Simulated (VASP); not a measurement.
Here is the system:

```xyz
12
Lattice="5.9455 0.0000 0.0000 0.0000 5.9455 0.0000 0.0000 0.0000 5.9455" Properties=species:S:1:pos:R:3 pbc="T T T"
As     3.6684     5.2499     0.6956
As     0.6956     3.6684     5.2499
As     3.6684     3.6684     3.6684
As     2.2771     2.2771     2.2771
As     5.2499     0.6956     3.6684
As     5.2499     2.2771     0.6956
As     0.6956     5.2499     2.2771
As     2.2771     0.6956     5.2499
Pt     0.0000     2.9728     2.9728
Pt     2.9728     0.0000     2.9728
Pt     0.0000     0.0000     0.0000
Pt     2.9728     2.9728     0.0000
```

Level of theory: PBEsol GGA, VASP's PBE PAW potentials (set 64) (plane waves; VASP). Settings: 300 eV cut-off, 5×5×5 Γ-centred mesh, Gaussian smearing of 0.020 eV, potentials As Pt.

At this cut-off the stress carries a Pulay error, which pulls relaxed volumes low.

Task: Give the stress tensor in GPa (positive for a compressed cell).

Result: 
```
2.91  0.00  0.00
0.00  2.91  0.00
0.00  0.00  2.91
```
The pressure is its mean diagonal, 2.91 GPa.

The structure is a typed PtAs2 crystal. The cell was not relaxed at this level.
